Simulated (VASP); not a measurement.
Level of theory: PBE GGA, VASP's PBE PAW potentials (set 64) (plane waves; VASP).

The input files of a VASP run:

### POSCAR
```
KCl
1
    0.0000000000     3.1919840206     3.1919840206
    3.1919840206     0.0000000000     3.1919840206
    3.1919840206     3.1919840206     0.0000000000
K Cl
1 1
Direct
  0.0000000000   0.0000000000   0.0000000000
  0.5156642388   0.5156642388   0.4843357612
```

**KPOINTS**
```
Automatic mesh
0
Gamma
8 8 8
0 0 0
```

**INCAR**
```
SYSTEM=KCl
PREC=Accurate; ENCUT=480; LREAL=.FALSE.
LASPH=.TRUE.
EDIFF=1E-7; NELM=100; ALGO=Normal
ISMEAR=0; SIGMA=0.05
GGA=PE
ISIF=2
LWAVE=.FALSE.; LCHARG=.FALSE.
```

POTCAR, in this order: K_sv Cl (PBE.64 set). Program: vasp_std.

What VASP printed:

OSZICAR:
```
       N       E                     dE             d eps       ncg     rms          rms(c)
DAV:   1     0.102365472509E+03    0.10237E+03   -0.68770E+03  1416   0.111E+03
DAV:   2    -0.555527051374E+00   -0.10292E+03   -0.95132E+02  1892   0.265E+02
DAV:   3    -0.689456550408E+01   -0.63390E+01   -0.63049E+01  1808   0.609E+01
DAV:   4    -0.710846857186E+01   -0.21390E+00   -0.21362E+00  2456   0.103E+01
DAV:   5    -0.711036007118E+01   -0.18915E-02   -0.18914E-02  1848   0.900E-01    0.318E+00
DAV:   6    -0.680704655830E+01    0.30331E+00   -0.56675E-01  1696   0.408E+00    0.260E+00
DAV:   7    -0.679047833613E+01    0.16568E-01   -0.13687E-01  1804   0.223E+00    0.153E+00
DAV:   8    -0.680351605170E+01   -0.13038E-01   -0.21672E-02  1972   0.124E+00    0.191E-01
DAV:   9    -0.680437958611E+01   -0.86353E-03   -0.13950E-03  1880   0.255E-01    0.107E-01
DAV:  10    -0.680510055207E+01   -0.72097E-03   -0.71183E-04  1648   0.212E-01    0.121E-02
DAV:  11    -0.680511348499E+01   -0.12933E-04   -0.21008E-05  2012   0.333E-02    0.675E-03
DAV:  12    -0.680511722260E+01   -0.37376E-05   -0.53469E-06  1748   0.179E-02    0.242E-03
DAV:  13    -0.680511744563E+01   -0.22303E-06   -0.43619E-07  1876   0.535E-03    0.600E-04
DAV:  14    -0.680511752113E+01   -0.75495E-07   -0.10481E-07  1724   0.262E-03
   1 F= -.68051175E+01 E0= -.68051175E+01  d E =-.962086E-22
```

### OUTCAR
```
------------------------ aborting loop because EDIFF is reached ----------------------------------------
  FORCE on cell =-STRESS in cart. coord.  units (eV):
  Direction    XX          YY          ZZ          XY          YZ          ZX
  --------------------------------------------------------------------------------------
  Total       -0.0129572     -0.0129572      0.0759919      0.0000000      0.0000000     -0.0000000
  in kB       -0.3191598     -0.3191598      1.8718279      0.0000000      0.0000000     -0.0000000
  external PRESSURE =       0.4111695 kB  Pullay stress =       0.0000000 kB
  volume of cell :       65.04
      direct lattice vectors                 reciprocal lattice vectors
     0.000000000  3.191984021  3.191984021    -0.156642388  0.156642388  0.156642388
     3.191984021  0.000000000  3.191984021     0.156642388 -0.156642388  0.156642388
     3.191984021  3.191984021  0.000000000     0.156642388  0.156642388 -0.156642388
 POSITION                                       TOTAL-FORCE (eV/Angst)
 -----------------------------------------------------------------------------------
      0.00000      0.00000      0.00000         0.000000      0.000000      0.112844
      3.19198      3.19198      3.29198         0.000000      0.000000     -0.112844
 -----------------------------------------------------------------------------------
    total drift:                               -0.000000     -0.000000     -0.000008
  FREE ENERGIE OF THE ION-ELECTRON SYSTEM (eV)
  ---------------------------------------------------
  free  energy   TOTEN  =        -6.8051175211 eV

  energy  without entropy=       -6.8051175211  energy(sigma->0) =       -6.80511752
```
(Selected blocks of OUTCAR.)

The compound is KCl in the rock salt structure. This cell was strained or had an atom moved on purpose.
